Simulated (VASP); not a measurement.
Calculation: PBEsol GGA, VASP's PBE PAW potentials (set 64) (plane waves; VASP).

Input for VASP

### INCAR
```
SYSTEM = SnO
PREC = Accurate
ENCUT = 520
EDIFF = 1E-7
NELM = 100
ALGO = Normal
LREAL = .FALSE.
LASPH = .TRUE.
ISMEAR = 0
SIGMA = 0.01
GGA = PS
LMAXMIX = 4
LWAVE = .FALSE.
LCHARG = .FALSE.
LOPTICS = .TRUE.
NBANDS = 72
NEDOS = 1001
CSHIFT = 0.1
```

File KPOINTS:
```
Automatic mesh
0
Gamma
13 13 11
0 0 0
```

**POSCAR**
```
SnO
1.0
  3.8112905667   0.0000000000   0.0000000000
  0.0000000000   3.8112905667   0.0000000000
  0.0000000000   0.0000000000   4.7301221257
Sn O
2 2
direct
  0.5000000000   0.0000000000   0.2438735449
  1.0000000000   0.5000000000   0.7561264551
  1.0000000000   0.0000000000   0.0000000000
  0.5000000000   0.5000000000   0.0000000000
```

POTCAR, in this order: Sn_d O (PBE.64 set). Program: vasp_std.

The dielectric response may not be converged in the k-mesh; for small gaps it tends to come out too large. Without a dispersion term in the relaxation, distances and binding between the weakly bound layers, chains or molecules are unreliable, and so is what depends on them. Unless said otherwise, spin-orbit coupling is left out, though it shifts the bands of the heavy elements here.

What does the run give for the energy per atom (σ→0), band gap (on the k-mesh)?

| Property | Result |
|---|---|
| energy per atom (σ→0) | -6.054 eV/atom |
| band gap (on the k-mesh) | none (metal, semimetal or under 0.01 eV) |

File OSZICAR:
```
...
DAV:   9    -0.242141059591E+02   -0.14690E-03   -0.50583E-03 30232   0.258E-01    0.239E-01
DAV:  10    -0.242143254153E+02   -0.21946E-03   -0.10842E-03 31736   0.183E-01    0.271E-02
DAV:  11    -0.242143111484E+02    0.14267E-04   -0.63484E-05 36208   0.678E-02    0.112E-02
DAV:  12    -0.242143154230E+02   -0.42746E-05   -0.19370E-05 29960   0.148E-02    0.648E-03
DAV:  13    -0.242143150579E+02    0.36507E-06   -0.21485E-06 29408   0.592E-03    0.161E-03
DAV:  14    -0.242143149939E+02    0.63985E-07   -0.21829E-07 30288   0.198E-03
   1 F= -.24214315E+02 E0= -.24214304E+02  d E =-.226057E-04
 imaginary and real dielectric function
```

The structure comes from a measured SnO entry (P4/nmm) of the Crystallography Open Database, whose conditions weren't checked. It was relaxed first, which changed the volume by -5 %.
